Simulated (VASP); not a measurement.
Computed with vdW-DF2, VASP's PBE PAW potentials (set 64) (plane waves; VASP).

The input files of a VASP run:

### POSCAR
```
Mg2Sn
1
    0.0000000000     3.3722823566     3.3722823566
    3.3722823566     0.0000000000     3.3722823566
    3.3722823566     3.3722823566    -0.0000000000
Mg Sn
2 1
Direct
  0.2500000000   0.2500000000   0.2500000000
  0.7500000000   0.7500000000   0.7500000000
  0.0000000000   0.0000000000   0.0000000000
```

INCAR:
```
# general
SYSTEM   = Mg2Sn
PREC     = Accurate
ENCUT    = 520   # plane-wave cut-off (eV)
LREAL    = .FALSE.
LASPH    = .TRUE.   # aspherical one-centre terms

# electronic loop
EDIFF    = 1E-6   # SCF stop (eV)
NELM     = 100
ALGO     = Normal
LMAXMIX  = 4

# smearing
ISMEAR   = 1   # Methfessel-Paxton
SIGMA    = 0.1

# functional
GGA      = ML
LUSE_VDW = .TRUE.
AGGAC    = 0.0
ZAB_VDW  = -1.8867

# ions
IBRION   = 2   # conjugate gradients
NSW      = 60   # most ionic steps
ISIF     = 3   # ions, shape and volume
EDIFFG   = -0.02   # ionic stop

# output
LWAVE    = .FALSE.
LCHARG   = .FALSE.
```

KPOINTS:
```
Automatic mesh
0
Gamma
7 7 7
0 0 0
```

POTCAR, in this order: Mg Sn_d (PBE.64 set). Program: vasp_std.

**Question.** What will the output report for the number of irreducible k-points (NKPTS), largest plane-wave count, number of space-group operations, FFT grid (NGX, NGY, NGZ)?

**Answer.** 
| Property | Value |
|---|---|
| number of irreducible k-points (NKPTS) | 20 |
| largest plane-wave count | 2085 |
| number of space-group operations | 48 |
| FFT grid (NGX, NGY, NGZ) | 36 × 36 × 36 |

The compound is Mg2Sn in the antifluorite structure. This run relaxes it. Symmetry was kept, so distortions that lower it aren't found.
